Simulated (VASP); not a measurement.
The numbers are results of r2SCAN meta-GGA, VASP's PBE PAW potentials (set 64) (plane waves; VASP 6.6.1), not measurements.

VASP ran on this input.

File POSCAR:
```
H
1.0
  0.0000000000   2.5405000000   2.5405000000
  2.5405000000   0.0000000000   2.5405000000
  2.5405000000   2.5405000000   0.0000000000
H
1
Cart
  0.0000000000   0.0000000000   0.0000000000
```

### KPOINTS
```
K-points
0
G
8 8 8
```

**INCAR**
```
SYSTEM = H
PREC = Accurate
ENCUT = 400
EDIFF = 1E-6
NELM = 100
ALGO = Normal
LREAL = .FALSE.
LASPH = .TRUE.
ISMEAR = 0
SIGMA = 0.05
METAGGA = R2SCAN
LMIXTAU = .TRUE.
LWAVE = .FALSE.
LCHARG = .FALSE.
IBRION = 2
ISIF = 3
NSW = 60
EDIFFG = -0.01
```

POTCAR, in this order: H (PBE.64 set). Program: vasp_std.

Energy and stress use the plane-wave basis of the starting cell.

### Question
Estimate the energy per atom (σ→0), volume per atom, band gap (on the k-mesh).

### Answer

* **energy per atom (σ→0)**: -2.094 eV/atom
* **band gap (on the k-mesh)**: none (metal, semimetal or under 0.01 eV)
* **volume per atom**: 2.94 Å^3/atom

File OSZICAR:
```
...
  15 F= -.20940452E+01 E0= -.20938799E+01  d E =-.553031E-04
       N       E                     dE             d eps       ncg     rms          rms(c)
DAV:   1    -0.209407323444E+01   -0.28957E-04   -0.13775E-04   232   0.962E-02    0.747E-03
DAV:   2    -0.209407643580E+01   -0.32014E-05   -0.20153E-05   232   0.341E-02    0.348E-03
DAV:   3    -0.209407657599E+01   -0.14018E-06   -0.14319E-05   232   0.261E-02    0.257E-03
DAV:   4    -0.209408025325E+01   -0.36773E-05   -0.34827E-06   232   0.136E-02    0.136E-04
DAV:   5    -0.209408026902E+01   -0.15777E-07   -0.71127E-09   116   0.114E-03
  16 F= -.20940803E+01 E0= -.20939150E+01  d E =-.904037E-04
```

The starting cell comes from an H entry (Fm-3m) of the Crystallography Open Database. With a single H atom per lattice point it is hypothetical atomic hydrogen, not the real solid, which is made of H2 molecules. This run relaxes it without spin polarisation, and it collapses from 32.79 to 2.94 Å^3 per atom, a dense atomic metal. Symmetry was kept, so distortions that lower it aren't found. The k-mesh is coarse (spacing up to 0.60 per Å, 2π included), so the numbers may not be converged in it.
